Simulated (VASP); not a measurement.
```
SrCl2
1.0
    0.00000     3.44742     3.50115
    3.47346     0.00000     3.50115
    3.47346     3.44742     0.00000
Sr Cl
1 2
Direct
  0.00000   0.00000   0.00000
  0.25000   0.25000   0.25000
  0.74164   0.75836   0.75836
```

The base run (VASP): PBE GGA, plane waves, VASP's PBE PAW potentials (set 64). Numerical set-up: 400 eV cut-off, 5×5×5 Γ-centred mesh, Gaussian smearing of 0.050 eV, potentials Sr_sv Cl.

One setting is varied; ΔE counts from the highest cut-off, ENCUT = 750. The base run took about 10 core-seconds. Times come from single runs on busy shared machines, so they are rough: good to a factor of about 2.

The pressure holds a Pulay error that shrinks as the cut-off is raised, as the column shows.

| setting | cost over the base run | electronic steps | ΔE (meV/atom) | pressure (GPa) |
|---|---|---|---|---|
| ENCUT = 150 | about 1/3 | 13 | -111.3 | -28.44 |
| ENCUT = 250 | within a factor of 2 | 14 | 2.1 | -0.41 |
| base run | reference | 14 | 0.9 | 1.58 |
| ENCUT = 500 | about 2 times | 14 | 0.2 | 1.58 |
| ENCUT = 700 | about 4 times | 14 | 0.0 | 1.64 |
| ENCUT = 600 | about 4 times | 14 | 0.0 | 1.64 |
| ENCUT = 750 | about 4 times | 14 | 0.0 | 1.64 |
| ENCUT = 550 | about 5 times | 14 | 0.0 | 1.62 |

Left out are runs that failed, have no time on record or changed the cell.

The compound is SrCl2 in the fluorite structure. The cell was not relaxed at this level, it is distorted from the ideal structure.
